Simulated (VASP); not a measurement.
All values below come from PBE GGA, VASP's PBE PAW potentials (set 64) (plane waves; VASP).

The input files of a VASP run:

**INCAR**
```
SYSTEM = CuAu
PREC = Accurate; ENCUT = 400; LREAL = .False.
LASPH = .True.
EDIFF = 1E-2; NELM = 100; ALGO = Normal
LMAXMIX = 6
ISMEAR = 1; SIGMA = 0.1
GGA = PE
ISIF = 2
LWAVE = .False.; LCHARG = .False.
```

POSCAR:
```
CuAu
1
    2.7374660000     0.0000000000     0.0000000000
    0.0000000000     2.8607460000     0.0000000000
    0.0000000000     0.0000000000     3.6087280000
Cu Au
1 1
Direct
  0.0000000000   0.0000000000   0.0000000000
  0.5128910000   0.5000000000   0.5000000000
```

File KPOINTS:
```
Automatic mesh
0
Gamma
12 11 9
0 0 0
```

POTCAR, in this order: Cu Au (PBE.64 set). Program: vasp_std.

Unless said otherwise, spin-orbit coupling is left out, though it shifts the bands of the heavy elements here.

Problem. Predict the energy per atom (σ→0), pressure, largest force, band gap (on the k-mesh).

Solution. 
| Quantity | Result |
|---|---|
| energy per atom (σ→0) | -337.6 kJ/mol of atoms |
| band gap (on the k-mesh) | none (metal, semimetal or under 0.01 eV) |
| pressure | 44.7 kbar |
| largest force | 0.142 eV/Å |

### OSZICAR
```
...
DAV:   3    -0.795348698828E+01   -0.36800E+01   -0.36440E+01  8043   0.634E+01
DAV:   4    -0.799063487682E+01   -0.37148E-01   -0.37142E-01  6928   0.542E+00
DAV:   5    -0.799153777695E+01   -0.90290E-03   -0.90282E-03  6827   0.108E+00    0.123E+01
DAV:   6    -0.742210398427E+01    0.56943E+00   -0.79440E+00  6373   0.838E+01    0.564E+00
DAV:   7    -0.707886138674E+01    0.34324E+00   -0.32440E+00  7802   0.894E+01    0.625E+00
DAV:   8    -0.700659229945E+01    0.72269E-01   -0.28286E-01  8154   0.152E+01    0.290E+00
DAV:   9    -0.699798807712E+01    0.86042E-02   -0.15482E-02  4018   0.372E+00
   1 F= -.69979881E+01 E0= -.69980013E+01  d E =0.396950E-04
```

The compound is CuAu in the L1_0 structure. The cell was not relaxed at this level, atoms are displaced from their ideal sites. The run is one of a series of settings (EDIFF = 1E-2 against 1E-6 in the base run) and is coarse on purpose: the SCF loop stops before the density is self-consistent, so the pressure and force are not converged PBE values and can be far off.
